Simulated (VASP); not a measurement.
Output of a VASP run:

OSZICAR:
```
       N       E                     dE             d eps       ncg     rms          rms(c)
DAV:   1     0.352265804463E+03    0.35227E+03   -0.22297E+04  2900   0.281E+03
DAV:   2    -0.806002161868E+00   -0.35307E+03   -0.34299E+03  2901   0.506E+02
DAV:   3    -0.302290324534E+02   -0.29423E+02   -0.27760E+02  3149   0.186E+02
DAV:   4    -0.312532861699E+02   -0.10243E+01   -0.10127E+01  3330   0.359E+01
DAV:   5    -0.312925223602E+02   -0.39236E-01   -0.39213E-01  4094   0.533E+00    0.188E+01
DAV:   6    -0.296624286874E+02    0.16301E+01   -0.45701E+01  3875   0.875E+01    0.187E+01
DAV:   7    -0.304732891452E+02   -0.81086E+00   -0.13796E+01  3753   0.822E+01    0.269E+01
DAV:   8    -0.280538946037E+02    0.24194E+01   -0.15069E+01  3780   0.487E+01    0.685E+00
DAV:   9    -0.280293442363E+02    0.24550E-01   -0.71526E-01  3369   0.124E+01    0.350E+00
DAV:  10    -0.280196524476E+02    0.96918E-02   -0.13762E-01  3977   0.392E+00    0.145E+00
DAV:  11    -0.280159720391E+02    0.36804E-02   -0.20078E-02  4390   0.168E+00    0.448E-01
DAV:  12    -0.280169396249E+02   -0.96759E-03   -0.27726E-03  3623   0.722E-01    0.329E-01
DAV:  13    -0.280169767790E+02   -0.37154E-04   -0.10812E-03  3955   0.482E-01    0.141E-01
DAV:  14    -0.280169606052E+02    0.16174E-04   -0.23844E-04  4719   0.198E-01    0.577E-02
DAV:  15    -0.280169626455E+02   -0.20403E-05   -0.28976E-05  3458   0.597E-02    0.202E-02
DAV:  16    -0.280169620229E+02    0.62252E-06   -0.27421E-06  2558   0.222E-02
   1 F= -.28016962E+02 E0= -.28017226E+02  d E =0.792152E-03  mag=     6.1815
```

OUTCAR:
```
------------------------ aborting loop because EDIFF is reached ----------------------------------------
  FORCE on cell =-STRESS in cart. coord.  units (eV):
  Direction    XX          YY          ZZ          XY          YZ          ZX
  --------------------------------------------------------------------------------------
  Total       -0.7018743     -0.7018743     -0.7018743     -0.0000000     -0.0000000      0.0000000
  in kB      -23.2556003    -23.2556003    -23.2556003     -0.0000000     -0.0000000      0.0000000
  external PRESSURE =     -23.2556003 kB  Pullay stress =       0.0000000 kB
  volume of cell :       48.36
      direct lattice vectors                 reciprocal lattice vectors
     0.000000000  2.891595000  2.891595000    -0.172914948  0.172914948  0.172914948
     2.891595000  0.000000000  2.891595000     0.172914948 -0.172914948  0.172914948
     2.891595000  2.891595000  0.000000000     0.172914948  0.172914948 -0.172914948
 POSITION                                       TOTAL-FORCE (eV/Angst)
 -----------------------------------------------------------------------------------
      0.00000      0.00000      0.00000        -0.000000     -0.000000     -0.000000
      2.89160      2.89160      2.89160        -0.000000     -0.000000     -0.000000
      4.33739      4.33739      4.33739         0.000000      0.000000      0.000000
      1.44580      1.44580      1.44580        -0.000000     -0.000000      0.000000
 -----------------------------------------------------------------------------------
    total drift:                               -0.000000      0.000000      0.000000
  FREE ENERGIE OF THE ION-ELECTRON SYSTEM (eV)
  ---------------------------------------------------
  free  energy   TOTEN  =       -28.0169620229 eV

  energy  without entropy=      -28.0177541746  energy(sigma->0) =      -28.01722607

 total charge

# of ion       s       p       d       tot
------------------------------------------
    1        0.517   0.457   9.743  10.716
    2        0.458   0.485   6.235   7.178
    3        0.415   0.492   6.322   7.229
    4        0.415   0.492   6.322   7.229
--------------------------------------------------
tot          1.805   1.926  28.622  32.354

 magnetization (x)

# of ion       s       p       d       tot
------------------------------------------
    1       -0.008  -0.048   0.003  -0.053
    2       -0.012  -0.041   2.443   2.389
    3       -0.005  -0.036   2.016   1.976
    4       -0.005  -0.036   2.016   1.976
--------------------------------------------------
tot         -0.030  -0.161   6.478   6.288
```
(Selected blocks of OUTCAR.)

### POSCAR
```
GaFe3
1
    0.0000000000     2.8915950000     2.8915950000
    2.8915950000     0.0000000000     2.8915950000
    2.8915950000     2.8915950000     0.0000000000
Ga Fe
1 3
Direct
  0.0000000000   0.0000000000   0.0000000000
  0.5000000000   0.5000000000   0.5000000000
  0.7500000000   0.7500000000   0.7500000000
  0.2500000000   0.2500000000   0.2500000000
```

Problem. Write an INCAR and KPOINTS that could have produced this output.

Solution. This is not unique; one that fits is the input of the run itself, PBE GGA, plane waves, VASP's PBE PAW potentials (set 64).

**INCAR**
```
SYSTEM = GaFe3
PREC = Accurate
ENCUT = 800
EDIFF = 1E-6
NELM = 100
ALGO = Normal
LREAL = .FALSE.
LASPH = .TRUE.
ISMEAR = 1
SIGMA = 0.1
GGA = PE
LMAXMIX = 4
ISPIN = 2
LORBIT = 10
LWAVE = .FALSE.
LCHARG = .FALSE.
ISIF = 2
```

### KPOINTS
```
Automatic mesh
0
gamma
8 8 8
```

POTCAR, in this order: Ga_h Fe (PBE.64 set). Program: vasp_std. The INCAR's line for the spin-polarised start is left out here.

The run has a spin-polarised start.

The structure comes from a computed database's GaFe3 entry (Fm-3m); how it stands against other phases isn't given here. The cell was not relaxed at this level. The run is one of a series of settings (ENCUT = 800, POTCAR Ga_h Fe (PBE.64 set) against the base run), some of them coarse on purpose.
